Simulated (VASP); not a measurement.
Given:

```
CELL_PARAMETERS angstrom
      0.00000     2.83247     2.83247
      2.83247     0.00000     2.83247
      2.83247     2.83247     0.00000
ATOMIC_POSITIONS crystal
  Ge 0.00000 0.00000 0.00000
  Ge 0.25000 0.25000 0.25000
```

Method: r2SCAN meta-GGA, VASP's PBE PAW potentials (set 64) (plane waves; VASP). Run with 480 eV cut-off, 8×8×8 Γ-centred mesh, Gaussian smearing of 0.050 eV, potentials Ge_d.

Energy and stress use the plane-wave basis of the starting cell.

The ions, cell shape and volume at an external pressure of 30.0 GPa are relaxed. Give the cell that the relaxation ends in.

```
CELL_PARAMETERS angstrom
      0.00000     2.61968     2.61968
      2.61968     0.00000     2.61968
      2.61968     2.61968     0.00000
ATOMIC_POSITIONS crystal
  Ge 0.00000 0.00000 0.00000
  Ge 0.25000 0.25000 0.25000
```
Space group Fd-3m (227), at a tolerance of 0.03 Å.

How do energy and volume change from the first to the last step?

The energy (σ→0) changes by +363.4 meV/atom and the volume by -20.9 %, in 17 ionic steps.

```csv
step,E(σ→0) (eV),max force (eV/Å),pressure (GPa),volume (Å³)
1,-27.7334,0.000,0.21,45.45
2,-18.9230,0.000,231.00,22.93
3,-27.2037,0.000,24.21,37.12
4,-27.0854,0.000,27.67,36.39
5,-27.0018,0.000,30.13,35.93
6,-27.0344,0.000,29.20,36.11
7,-27.0328,0.000,29.20,36.10
8,-27.0280,0.000,29.39,36.07
9,-27.0280,0.000,29.38,36.07
10,-27.0278,0.000,29.44,36.07
11,-27.0273,0.000,29.50,36.07
12,-27.0265,0.000,29.43,36.06
13,-27.0248,0.000,29.42,36.05
14,-27.0214,0.000,29.46,36.04
15,-27.0145,0.000,29.78,36.00
16,-27.0007,0.000,30.17,35.92
17,-27.0066,0.000,30.01,35.96
```

The crystal is elemental Ge in the diamond structure. This run relaxes it under an external pressure of 30 GPa, well above the pressure at which real germanium transforms to the metallic β-tin structure, so the relaxed cell is a compressed diamond phase and not the stable one. Symmetry was kept, so distortions that lower it aren't found.
